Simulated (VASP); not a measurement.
A VASP calculation is set up with these files.

### POSCAR
```
TlBr
1
    4.0457278653    -0.0000000000    -0.0000000000
    0.0000000000     4.0457278653     0.0000000000
   -0.0000000000     0.0000000000     4.0457278653
Tl Br
1 1
Direct
  0.0000000000   0.0000000000  -0.0185380734
  0.5000000000   0.5000000000   0.5000000000
```

**KPOINTS**
```
Automatic mesh
0
Gamma
6 6 6
0 0 0
```

### INCAR
```
SYSTEM  =  TlBr
PREC  =  Accurate; ENCUT  =  480; LREAL  =  .False.
LASPH  =  .True.
EDIFF  =  1E-7; NELM  =  100; ALGO  =  Normal
LMAXMIX  =  4
ISMEAR  =  0; SIGMA  =  0.05
GGA  =  PE
ISIF  =  2
LWAVE  =  .False.; LCHARG  =  .False.
```

POTCAR, in this order: Tl_d Br (PBE.64 set). Program: vasp_std.

Q: Translate this PBE calculation to the unnamed code.

A: One equivalent input (not run):
Unnamed-code input:
```yaml
crystal:
  lattice:
    - [4.0457279, 0.0000000, 0.0000000]
    - [0.0000000, 4.0457279, 0.0000000]
    - [0.0000000, 0.0000000, 4.0457279]
  atoms:
    - { symbol: Tl, position: [0.0000000, 0.0000000, -0.0185381] }
    - { symbol: Br, position: [0.5000000, 0.5000000, 0.5000000] }
kpoints:
  mp_grid: { grid: [6, 6, 6] }
hamiltonian:
  xc: pbe
  pseudopotentials: { kind: paw }
scf:
  occupations: { method: gaussian, width: 0.05 }
  max_iter: 100
output: { forces: true, stress: true, eigenvalues: true }
```
What does not carry over: each code has its own PAW files, so the cut-off isn't converted (ENCUT is set for VASP's; basis.ecutwfc is left out, and the unnamed code then takes the one that its files recommend); the unnamed code stops its SCF on the density residual and VASP on the energy change (EDIFF).

The compound is TlBr in the CsCl type structure. This cell was strained or had an atom moved on purpose.
